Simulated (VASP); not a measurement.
Level of theory: PBEsol GGA, VASP's PBE PAW potentials (set 64) (plane waves; VASP). For the alloy's cell: Run with 400 eV cut-off, 15×15×4 Γ-centred mesh, tetrahedra with Blöchl corrections, potentials Pd Ir.

```json
[
 {"end member": "Ir (fcc)", "E (eV/atom)": "-9.8195", "V (Å³/atom)": "14.08", "gap (eV)": "0.00"},
 {"end member": "Pd (fcc)", "E (eV/atom)": "-5.9608", "V (Å³/atom)": "14.51", "gap (eV)": "0.00"}
]
```

An ordered cell with a fraction 0.25 of the second end member relaxes to

```
Ir3Pd
1.0
    0.00000     1.92329     1.92329
    1.92329     0.00000     1.92329
    7.66509     7.66509     0.02807
Pd Ir
1 3
Cartesian
  0.00000   1.92329   1.92329
  3.85992   3.85992   3.83324
  3.83254   5.75583   1.93732
  5.72846   5.72846   0.04141
```

Unless said otherwise, spin-orbit coupling is left out, though it shifts the bands of the heavy elements here.

Question: Estimate the mixing energy, the deviation from a linear volume and the gap.

Answer: Its energy is -8.8162 eV/atom, so the mixing energy is 39 meV/atom. The volume of 14.15 Å³/atom lies -0.3 % from the linear mean. The cell is without a gap at this level.
